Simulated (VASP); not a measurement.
These are r2SCAN meta-GGA, VASP's PBE PAW potentials (set 64) (plane waves; VASP) values and carry that method's errors.

VASP input:

**POSCAR**
```
BAsO4
1
   -2.2465737739     2.2465739238     3.4068444284
    2.2465737739    -2.2465739238     3.4068444284
    2.2465739238     2.2465737739    -3.4068444284
B As O
1 1 4
Direct
  0.2500000000   0.7500000000   0.5000000000
  0.0000000000   0.0000000000   0.0000000000
  0.1437207624   0.0265741684   0.4355663441
  0.9734258316   0.4089921757   0.1171465938
  0.5910078243   0.7081544183   0.5644336559
  0.2918455817   0.8562792376   0.8828534062
```

INCAR:
```
ALGO  =  Normal
EDIFF  =  1E-7
ENCUT  =  520
ISIF  =  2
ISMEAR  =  -5
LASPH  =  .TRUE.
LCHARG  =  .FALSE.
LEFG  =  .TRUE.
LMAXMIX  =  4
LMIXTAU  =  .TRUE.
LORBIT  =  11
LREAL  =  .FALSE.
LWAVE  =  .FALSE.
METAGGA  =  R2SCAN
NEDOS  =  601
NELM  =  100
PREC  =  Accurate
SYSTEM  =  BAsO4
```

**KPOINTS**
```
K-points
0
G
8 8 8
0 0 0
```

File KPOINTS_OPT:
```
k-points along high-symmetry lines
6
Line-mode
Reciprocal
  0.000000   0.000000   0.000000 ! GAMMA
  0.000000   0.000000   0.500000 ! X

  0.000000   0.000000   0.500000 ! X
  0.250000   0.250000   0.250000 ! P

  0.250000   0.250000   0.250000 ! P
  0.000000   0.500000   0.000000 ! N

  0.000000   0.500000   0.000000 ! N
  0.000000   0.000000   0.000000 ! GAMMA

  0.000000   0.000000   0.000000 ! GAMMA
  0.500000   0.500000  -0.500000 ! M

  0.500000   0.500000  -0.500000 ! M
  0.358708   0.641292  -0.358708 ! S

 -0.358708   0.358708   0.358708 ! S_0
  0.000000   0.000000   0.000000 ! GAMMA

  0.000000   0.000000   0.500000 ! X
 -0.217417   0.217417   0.500000 ! R

  0.500000   0.500000  -0.217417 ! G
  0.500000   0.500000  -0.500000 ! M
```

POTCAR, in this order: B As O (PBE.64 set). Program: vasp_std.

What VASP printed:

### OSZICAR
```
       N       E                     dE             d eps       ncg     rms          rms(c)
DAV:   1     0.174724107333E+03    0.17472E+03   -0.17984E+04  3120   0.153E+03
DAV:   2    -0.612406961293E+02   -0.23596E+03   -0.22980E+03  4332   0.335E+02
DAV:   3    -0.720129714172E+02   -0.10772E+02   -0.10725E+02  3724   0.786E+01
DAV:   4    -0.721288199119E+02   -0.11585E+00   -0.11564E+00  3664   0.883E+00
DAV:   5    -0.721306285926E+02   -0.18087E-02   -0.18084E-02  3608   0.111E+00    0.152E+01
DAV:   6    -0.580517492109E+02    0.14079E+02   -0.99676E+00  3528   0.222E+01    0.649E+00
DAV:   7    -0.564847923026E+02    0.15670E+01   -0.20746E+00  3132   0.131E+01    0.290E+00
DAV:   8    -0.607770233526E+02   -0.42922E+01   -0.10505E+00  3136   0.974E+00    0.101E+00
DAV:   9    -0.559505728536E+02    0.48265E+01   -0.87882E-01  3184   0.745E+00    0.620E-01
DAV:  10    -0.566117396439E+02   -0.66117E+00   -0.16256E-01  3256   0.371E+00    0.328E-01
DAV:  11    -0.567291578710E+02   -0.11742E+00   -0.16373E-02  3664   0.120E+00    0.205E-01
DAV:  12    -0.568636480374E+02   -0.13449E+00   -0.38122E-02  3384   0.215E+00    0.939E-02
DAV:  13    -0.568651691219E+02   -0.15211E-02   -0.20657E-03  3552   0.467E-01    0.232E-02
DAV:  14    -0.568671465598E+02   -0.19774E-02   -0.10137E-03  3304   0.393E-01    0.148E-02
DAV:  15    -0.568673574349E+02   -0.21088E-03   -0.11505E-04  3520   0.128E-01    0.103E-02
DAV:  16    -0.568673488102E+02    0.86247E-05   -0.24457E-05  3168   0.566E-02    0.453E-03
DAV:  17    -0.568673573083E+02   -0.84980E-05   -0.11511E-05  3304   0.401E-02    0.102E-03
DAV:  18    -0.568673632258E+02   -0.59175E-05   -0.18366E-06  3164   0.165E-02    0.123E-03
DAV:  19    -0.568673636490E+02   -0.42328E-06   -0.27046E-07  2532   0.601E-03    0.546E-04
DAV:  20    -0.568673638329E+02   -0.18389E-06   -0.13686E-07  2064   0.422E-03    0.104E-04
DAV:  21    -0.568673638622E+02   -0.29309E-07   -0.27991E-08  1660   0.180E-03
   1 F= -.56867364E+02 E0= -.56867364E+02  d E =0.000000E+00
       N       E                     dE             ncg
```

### OUTCAR
```
------------------------ aborting loop because EDIFF is reached ----------------------------------------
  FORCE on cell =-STRESS in cart. coord.  units (eV):
  Direction    XX          YY          ZZ          XY          YZ          ZX
  --------------------------------------------------------------------------------------
  Total        0.0760976      0.0760976      0.1052410      0.0000036     -0.0000000     -0.0000000
  in kB        1.7726705      1.7726705      2.4515565      0.0000828     -0.0000000     -0.0000000
  external PRESSURE =       1.9989658 kB  Pullay stress =       0.0000000 kB
  volume of cell :       68.78
      direct lattice vectors                 reciprocal lattice vectors
    -2.246573774  2.246573924  3.406844428     0.000000007  0.222561124  0.146763379
     2.246573774 -2.246573924  3.406844428     0.222561124 -0.000000007  0.146763379
     2.246573924  2.246573774 -3.406844428     0.222561131  0.222561116  0.000000000
 POSITION                                       TOTAL-FORCE (eV/Angst)
 -----------------------------------------------------------------------------------
      2.24657     -0.00000      1.70342         0.000000      0.000000     -0.000000
      0.00000      0.00000      0.00000        -0.000000     -0.000000     -0.000000
      0.71535      1.24171     -0.90374         0.006373     -0.016867      0.004201
     -1.00486      1.53122      4.31058        -0.016867     -0.006373     -0.004201
      1.53122      1.00486      2.50311        -0.006373      0.016867      0.004201
      3.25144      0.71535      0.90374         0.016867      0.006373     -0.004201
 -----------------------------------------------------------------------------------
    total drift:                                0.000000      0.000002      0.000001
  FREE ENERGIE OF THE ION-ELECTRON SYSTEM (eV)
  ---------------------------------------------------
  free  energy   TOTEN  =       -56.8673638622 eV

  energy  without entropy=      -56.8673638622  energy(sigma->0) =      -56.86736386

 total charge

# of ion       s       p       d       tot
------------------------------------------
    1        0.649   1.289   0.000   1.938
    2        1.060   1.444   0.444   2.948
    3        1.572   3.604   0.000   5.177
    4        1.572   3.604   0.000   5.177
    5        1.572   3.604   0.000   5.177
    6        1.572   3.604   0.000   5.177
--------------------------------------------------
tot          7.999  17.150   0.444  25.593

 Electric field gradients after diagonalization (V/A^2)
 (convention: |V_zz| > |V_xx| > |V_yy|)
----------------------------------------------------------------------
 ion       V_xx      V_yy      V_zz     asymmetry (V_yy - V_xx)/ V_zz
----------------------------------------------------------------------
   1      -0.162    -0.160     0.322       0.005
   2       1.308     1.308    -2.616       0.000
   3    -106.886   -40.169   147.055       0.454
   4    -106.884   -40.170   147.054       0.454
   5    -106.884   -40.168   147.053       0.454
   6    -106.887   -40.169   147.056       0.454
```
(Selected blocks of OUTCAR.)

The structure comes from a computed database's BAsO4 entry (I-4); how it stands against other phases isn't given here. It was relaxed first.
